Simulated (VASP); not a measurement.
Enthalpies of InSb started in several structure types, each of which keeps its space group, in meV/atom over the zinc blende form. Computed with PBEsol GGA, VASP's PBE PAW potentials (set 64) (plane waves; VASP).

```json
[
 {"P (GPa)": "0", "zinc blende": "0", "NiAs type": "109", "rock salt": "84", "wurtzite": "10"},
 {"P (GPa)": "5", "zinc blende": "0", "NiAs type": "-93", "rock salt": "-125", "wurtzite": "12"},
 {"P (GPa)": "10", "zinc blende": "0", "NiAs type": "-262", "rock salt": "-301", "wurtzite": "11"},
 {"P (GPa)": "20", "zinc blende": "0", "NiAs type": "-575", "rock salt": "-607", "wurtzite": "12"},
 {"P (GPa)": "30", "zinc blende": "0", "NiAs type": "-861", "rock salt": "-878", "wurtzite": "7"},
 {"P (GPa)": "45", "zinc blende": "0", "NiAs type": "-1250", "rock salt": "-1240", "wurtzite": "-1399 (collapsed, no longer wurtzite)"}
]
```

### Question
Which of these forms is stable at each pressure?

### Answer
The zinc blende form is lowest at zero pressure; rock salt takes over from zinc blende near 2 GPa; NiAs type takes over from rock salt near 39 GPa (by linear interpolation, static lattice, among these three forms alone). Wurtzite itself is never the lowest: it stays just above zinc blende up to 30 GPa. By 45 GPa the cell started as wurtzite has collapsed into another structure, which is the lowest there. The pressure at which that structure becomes stable can't be interpolated from these rows.

Structures that changed their space group on the way, and pressures that one of them lacks, are left out.
